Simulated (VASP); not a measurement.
AsRu (CsCl type), 2 atoms in the cell. It takes space group Pm-3m (No. 221, cubic). Conventional cell: a = 3.040 Å, b = 3.040 Å, c = 3.040 Å, α = 90.00°, β = 90.00°, γ = 90.00°. Ru (site symmetry m-3m) has 8 As at 2.63 Å and 6 Ru at 3.04 Å within 3.5 Å. Within 3.5 Å of As (site symmetry m-3m) lie 8 Ru at 2.63 Å and 6 As at 3.04 Å. 

```yaml
Program: VASP 6.6.1
Task: single point
Functional: PBEsol
Potentials_or_basis: VASP PAW PBE potentials, release 64 (Ru_pv, As)
Cutoff: 500 eV
k_mesh: 14 × 14 × 14
Occupations: fermi-dirac, width 0.1 eV
Spin: no spin polarisation
Dipole_correction: no
Further_INCAR_settings: ALGO = Normal; EDIFF = 1e-06; NBANDS = 16
```

Potentials or basis: VASP PAW PBE potentials, release 64 (Ru_pv, As).

The run is started by

```bash
$ cat potpaw_PBE.64/Ru_pv/POTCAR potpaw_PBE.64/As/POTCAR > POTCAR
$ mpirun -np 1 vasp_std > vasp.out
```

Hardware: 1 thread of Intel Xeon 8481C (shared host).

Task: Estimate the wall time of this run.

Result: It took 22 s on 1 thread of Intel Xeon 8481C, on a shared host, peak memory 0.18 GiB. Counts: scf iterations 12, k points 120.
